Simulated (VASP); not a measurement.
Input:

```
K2S
1.0
    0.00000     3.65221     3.65221
    3.65221     0.00000     3.65221
    3.65221     3.65221     0.00000
K S
2 1
Direct
  0.25000   0.25000   0.25000
  0.75000   0.75000   0.75000
  0.00000   0.00000   0.00000
```

Level of theory: SCAN meta-GGA, VASP's PBE PAW potentials (set 64) (plane waves; VASP 6.6.1). Settings: 520 eV cut-off, 5×5×5 Γ-centred mesh, Gaussian smearing of 0.050 eV, potentials K_sv S.

Problem. Estimate the energy per atom (σ→0).

Solution. 
```
Property                        Result
---------------------  ---------------
energy per atom (σ→0)  -10.025 eV/atom
```

Total energies compare only between runs with the same potentials, cut-off and functional.

The compound is K2S in the antifluorite structure. This cell is one point of a volume scan, at 0.97 of the reference volume.
